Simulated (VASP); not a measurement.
# ThSi2 (I4/mmm) in VASP: notebook

One crystal, ThSi2, is run at these levels: PBEsol; tasks: single point, relaxation of shape and atoms at fixed volume.

Program: VASP 6.6.1. These are calculated values, not measurements. Logs are shortened: lines on timing, memory, paths and dates and some standing lists are left out, and cuts for length are marked.

**1. The crystal as given**

Symmetry: I4/mmm, No. 139, tetragonal system. Conventional cell: a = 3.405 Å, b = 3.405 Å, c = 10.287 Å, α = 90.00°, β = 90.00°, γ = 90.00°. Th (site symmetry 4/mmm) is surrounded by 10 Si at 3.05 to 3.19 Å and 4 Th at 3.40 Å. Si (site symmetry 4mm) has 4 Si at 2.59 Å as nearest neighbours.

The cell comes from a database or a generator and needn't be the stable form of this composition.

**2. Single point, PBEsol**

INCAR reads:

```
ALGO = Normal
EDIFF = 1E-6
ENCUT = 520
GGA = PS
ISIF = 2
ISMEAR = 0
LASPH = True
LCHARG = True
LELF = True
LREAL = False
LVHAR = True
LWAVE = False
NBANDS = 17
NELM = 100
PREC = Accurate
SIGMA = 0.05
```

KPOINTS reads:

```
k-points
0
Gamma
  8 8 8
```

POSCAR reads:

```
ThSi2
1.0
   -1.7024250242      1.7024250242      5.1434959682
    1.7024250242     -1.7024250242      5.1434959682
    1.7024250242      1.7024250242     -5.1434959682
Th Si
1 2
Direct
    0.0000000000      0.0000000000      0.0000000000
    0.2961736563      0.2961736563      0.0000000000
    0.7038263437      0.7038263437      0.0000000000
```

Potentials or basis: VASP PAW PBE potentials, release 64 (Th, Si).

Launch:

```
$ cat potpaw_PBE.64/Th/POTCAR potpaw_PBE.64/Si/POTCAR > POTCAR
$ mpirun -np 1 vasp_std > vasp.out
```

OUTCAR:

```text
EDIFF = 1E-6
   ENCUT = 520
   GGA = PS
   ISIF = 2
   ISMEAR = 0
   LASPH = True
   LREAL = False
   NELM = 100
   PREC = Accurate

 ion  position               nearest neighbor table
   1  0.000  0.000  0.000-   2 3.05   3 3.05   3 3.19   2 3.19   3 3.19   3 3.19   3 3.19   2 3.19
                             2 3.19   2 3.19
   2  0.296  0.296  0.000-   3 2.59   3 2.59   3 2.59   3 2.59   1 3.05   1 3.19   1 3.19   1 3.19
                             1 3.19
   3  0.704  0.704  0.000-   2 2.59   2 2.59   2 2.59   2 2.59   1 3.05   1 3.19   1 3.19   1 3.19
                             1 3.19

  LATTYP: Found a body centered tetragonal cell.
 ALAT       =     3.4048500484
 C/A-ratio  =     3.0212760592

  Lattice vectors:

 A1 = (  -1.7024250242,   1.7024250242,   5.1434959682)
 A2 = (   1.7024250242,  -1.7024250242,   5.1434959682)
 A3 = (   1.7024250242,   1.7024250242,  -5.1434959682)

Analysis of symmetry for initial positions (statically):
=====================================================================
 Subroutine PRICEL returns:
 Original cell was already a primitive cell.

 Routine SETGRP: Setting up the symmetry group for a
 body centered tetragonal supercell.

 Subroutine GETGRP returns: Found 16 space group operations
 (whereof 16 operations were pure point group operations)
 out of a pool of 16 trial point group operations.

The static configuration has the point symmetry D_4h.

Analysis of symmetry for dynamics (positions and initial velocities):
=====================================================================
 Subroutine PRICEL returns:
 Original cell was already a primitive cell.

 Routine SETGRP: Setting up the symmetry group for a
 body centered tetragonal supercell.

 Subroutine GETGRP returns: Found 16 space group operations
 (whereof 16 operations were pure point group operations)
 out of a pool of 16 trial point group operations.

The dynamic configuration has the point symmetry D_4h.

 Subroutine INISYM returns: Found 16 space group operations
 (whereof 16 operations are pure point group operations),
 and found     1 'primitive' translations

----------------------------------------------------------------------------------------

                                     Primitive cell

  volume of cell :      59.6286

  direct lattice vectors                    reciprocal lattice vectors
    -1.702425024  1.702425024  5.143495968     0.000000000  0.293698690  0.097210147
     1.702425024 -1.702425024  5.143495968     0.293698690  0.000000000  0.097210147
     1.702425024  1.702425024 -5.143495968     0.293698690  0.293698690  0.000000000

  length of vectors
     5.679089073  5.679089073  5.679089073     0.309368281  0.309368281  0.415352671

  position of ions in fractional coordinates (direct lattice)
     0.000000000  0.000000000  0.000000000
     0.296173656  0.296173656  0.000000000
     0.703826344  0.703826344  0.000000000

  ion indices of the primitive-cell ions
   primitive index   ion index
                 1           1
                 2           2
                 3           3

----------------------------------------------------------------------------------------

 KPOINTS: k-points

Automatic generation of k-mesh.
 Grid dimensions read from file:
 generate k-points for:    8    8    8

 Generating k-lattice:

  Cartesian coordinates                     Fractional coordinates (reciprocal lattice)
     0.000000000  0.036712336  0.012151268     0.125000000  0.000000000  0.000000000
     0.036712336  0.000000000  0.012151268     0.000000000  0.125000000  0.000000000
     0.036712336  0.036712336  0.000000000     0.000000000  0.000000000  0.125000000

  Length of vectors
     0.038671035  0.038671035  0.051919084

  Shift w.r.t. Gamma in fractional coordinates (k-lattice)
     0.000000000  0.000000000  0.000000000

 Subroutine IBZKPT returns following result:
 ===========================================

 Found     59 irreducible k-points:

 Following reciprocal coordinates:
            Coordinates               Weight
  0.000000  0.000000  0.000000      1.000000
  0.125000  0.000000  0.000000      8.000000
  0.250000  0.000000  0.000000      8.000000
  0.375000  0.000000  0.000000      8.000000
  0.500000  0.000000  0.000000      4.000000
  0.125000  0.125000  0.000000      8.000000
[... 16 lines left out ...]
  0.250000  0.125000  0.125000     16.000000
  0.375000  0.125000  0.125000      8.000000
 [... further k-points ...]
   k-points           NKPTS =     59   k-points in BZ     NKDIM =     59   number of bands    NBANDS=     17
   number of dos      NEDOS =    301   number of ions     NIONS =      3
   total plane-waves  NPLWV =  74088
   dimension x,y,z NGX =    42 NGY =   42 NGZ =   42
   dimension x,y,z NGXF=    84 NGYF=   84 NGZF=   84
   ions per type =               1   2
   NGX,Y,Z   is equivalent  to a cutoff of  12.29, 12.29, 12.29 a.u.
   NGXF,Y,Z  is equivalent  to a cutoff of  24.59, 24.59, 24.59 a.u.
 SYSTEM =  unknown system
   PREC   = accura    normal or accurate (medium, high low for compatibility)
   ISTART =      0    job   : 0-new  1-cont  2-samecut
   ICHARG =      2    charge: 1-file 2-atom 10-const
   ISPIN  =      1    spin polarized calculation?
   LNONCOLLINEAR =      F non collinear calculations
   LSORBIT =      F    spin-orbit coupling
   LASPH  =      T    aspherical Exc in radial PAW
   ENCUT  =  520.0 eV  38.22 Ry    6.18 a.u.  10.56 10.56 10.56*2*pi/ulx,y,z
   NELM   =    100;   NELMIN=  2; NELMDL= -5     # of ELM steps
   EDIFF  = 0.1E-05   stopping-criterion for ELM
   LREAL  =      F    real-space projection
   EDIFFG = 0.1E-04   stopping-criterion for IOM
   NSW    =      0    number of steps for IOM
   IBRION =     -1    ionic relax: 0-MD 1-quasi-New 2-CG
   NFREE  =      0    steps in history (QN), initial steepest desc. (CG)
   ISIF   =      2    stress and relaxation
   ISYM   =      2    0-nonsym 1-usesym 2-fastsym
   POTIM  = 0.5000    time-step for ionic-motion
   TEBEG  =    0.0;   TEEND  =   0.0 temperature during run
   PSTRESS=    0.0 pullay stress
   NELECT =      20.0000    total number of electrons
   NUPDOWN=      -1.0000    fix difference up-down
   EMIN   =  10.00;   EMAX   =-10.00  energy-range for DOS
   EFERMI =   0.00;   METHOD = LEGACY
   ISMEAR =     0;   SIGMA  =   0.05  broadening in eV -4-tet -1-fermi 0-gaus
   EFERMI_NEDOS =   21; number of points for ismear=-14 and -15
   IALGO  =     38    algorithm
   IMIX   =      4    mixing-type and parameters
     AMIX     =   0.40;   BMIX     =  1.00
     AMIX_MAG =   1.60;   BMIX_MAG =  1.00
  volume/ion in A,a.u.               =      19.88       134.13
  Fermi-wavevector in a.u.,A,eV,Ry     =   1.137453  2.149474 17.603201  1.293799
  Thomas-Fermi vector in A             =   2.274158
   LORBIT       =      0    0 simple, 1 ext, 2 COOP (PROOUT), +10 PAW based schemes
   GGA     = PS    functional components
   LHFCALC =     F    Hartree Fock is set to
   AEXX    =    0.0000 exact exchange contribution
   IVDW    =     0    specifies the selected vdW correction
   LEPSILON=     F    determine dielectric tensor
   LRPA    =     F    only Hartree local field effects (RPA)
 non-spin polarized calculation
 Gauss-broadening in eV      SIGMA  =   0.05
  energy-cutoff  :      520.00
  volume of cell :       59.63
 maximum number of plane-waves:      1620
   NGX = 21   NGY = 21   NGZ = 21

 number of electron      20.0000000 magnetization

 Free energy of the ion-electron system (eV)
  ---------------------------------------------------
  ext. energy  EPLUGINS =         0.00000000
  ---------------------------------------------------
  free energy    TOTEN  =       -20.70851160 eV

  energy without entropy =      -20.70435292  energy(sigma->0) =      -20.70643226

 E-fermi :   8.6421     XC(G=0): -11.2198

 val. band max:        8.6412627603   @ k =  -0.2500  -0.2500   0.2500
 cond. band min:       8.6499911178   @ k =   0.5000   0.5000   0.5000
 fundamental gap:      0.0087283575
 Fermi energy:         8.6421419288

 k-point     1 :       0.0000    0.0000    0.0000
  band No.  band energies     occupation
      1     -30.5734      2.00000
      2      -8.8938      2.00000
      3      -7.6857      2.00000
      4      -7.6857      2.00000
      5      -2.9762      2.00000
      6       4.9261      2.00000
[... 9 lines left out ...]
     16      11.5666      0.00000
     17      11.8337      0.00000

 k-point     2 :       0.1250    0.0000    0.0000
  band No.  band energies     occupation
      1     -30.5536      2.00000
      2      -8.8582      2.00000
      3      -8.0383      2.00000
      4      -7.6556      2.00000
      5      -2.6952      2.00000
      6       4.2663      2.00000
[... 9 lines left out ...]
     16      11.5854      0.00000
     17      11.7928      0.00000

 k-point     3 :       0.2500    0.0000    0.0000
  band No.  band energies     occupation
      1     -30.5055      2.00000
      2      -8.7991      2.00000
      3      -8.7481      2.00000
      4      -7.5817      2.00000
      5      -1.9589      2.00000
      6       2.9937      2.00000
[... 9 lines left out ...]
     16      11.5551      0.00000
     17      11.7789      0.00000

 k-point     4 :       0.3750    0.0000    0.0000
  band No.  band energies     occupation
      1     -30.4566      2.00000
      2      -9.4203      2.00000
      3      -8.6658      2.00000
      4      -7.5062      2.00000
      5      -0.9464      2.00000
      6       1.6881      2.00000
[... 9 lines left out ...]
     16      11.8094      0.00000
     17      11.8858      0.00000
[... 343 lines left out ...]
      1     -30.4387      2.00000
      2      -8.6996      2.00000
      3      -8.6072      2.00000
      4      -8.5675      2.00000
      5      -1.1801      2.00000
      6       3.2697      2.00000
[... 9 lines left out ...]
     16      11.5934      0.00000
     17      11.8923      0.00000

 k-point    23 :       0.2500    0.1250    0.1250
  band No.  band energies     occupation
      1     -30.3905      2.00000
      2      -9.2561      2.00000
      3      -8.5277      2.00000
      4      -8.5073      2.00000
      5      -0.2369      2.00000
      6       2.2902      2.00000
[... 9 lines left out ...]
     16      11.8595      0.00000
     17      12.1655      0.00000

 k-point    24 :       0.3750    0.1250    0.1250
  band No.  band energies     occupation
      1     -30.3704      2.00000
      2      -9.4917      2.00000
      3      -8.4756      2.00000
      4      -8.4736      2.00000
      5       0.6348      2.00000
      6       1.3065      2.00000
[... 9 lines left out ...]
     16      12.1263      0.00000
     17      12.1570      0.00000

 [... further k-points ...]

------------------------ aborting loop because EDIFF is reached ----------------------------------------

  FORCE on cell =-STRESS in cart. coord.  units (eV):
  Direction    XX          YY          ZZ          XY          YZ          ZX
  --------------------------------------------------------------------------------------
  -------------------------------------------------------------------------------------
  Total       -0.1204621     -0.1204621     -0.1985229      0.0000000      0.0000000     -0.0000000
  in kB       -3.2367308     -3.2367308     -5.3341693      0.0000000      0.0000000     -0.0000000
  external PRESSURE =      -3.9358770 kB  Pullay stress =       0.0000000 kB

 VOLUME and BASIS-vectors are now :
 -----------------------------------------------------------------------------
  energy-cutoff  :      520.00
  volume of cell :       59.63
      direct lattice vectors                 reciprocal lattice vectors
    -1.702425024  1.702425024  5.143495968     0.000000000  0.293698690  0.097210147
     1.702425024 -1.702425024  5.143495968     0.293698690  0.000000000  0.097210147
     1.702425024  1.702425024 -5.143495968     0.293698690  0.293698690  0.000000000

 POSITION                                       TOTAL-FORCE (eV/Angst)
 -----------------------------------------------------------------------------------
      0.00000      0.00000      0.00000        -0.000000     -0.000000      0.000000
      0.00000      0.00000      3.04674         0.000000      0.000000     -0.003441
      0.00000      0.00000      7.24026        -0.000000     -0.000000      0.003441
 -----------------------------------------------------------------------------------
    total drift:                                0.000000      0.000000     -0.000000

  FREE ENERGIE OF THE ION-ELECTRON SYSTEM (eV)
  ---------------------------------------------------
  free  energy   TOTEN  =       -20.7085115952 eV

  energy  without entropy=      -20.7043529217  energy(sigma->0) =      -20.70643226
```

Run time: 2.5 min. Hardware: 1 thread of AMD EPYC 7R43 (Zen 3), shared host; peak memory 0.25 GiB.

What came out:

```yaml
Free_energy: -20.7085 eV
Pressure: -0.4 GPa
Largest_force: 0.003 eV/Å
Band_gap_on_the_k_mesh: none (metal or under the smearing width)
```

Forces in eV/Å, atoms in the order of the input:
```
Th   0.000  0.000  0.000
Si   0.000  0.000 -0.003
Si   0.000  0.000  0.003
```

Caveat: the PAW data sets were made with another functional, which shifts forces and pressure a little; spin-orbit coupling is left out, which moves the levels of the heavy elements.

[end of part 1 of 4]
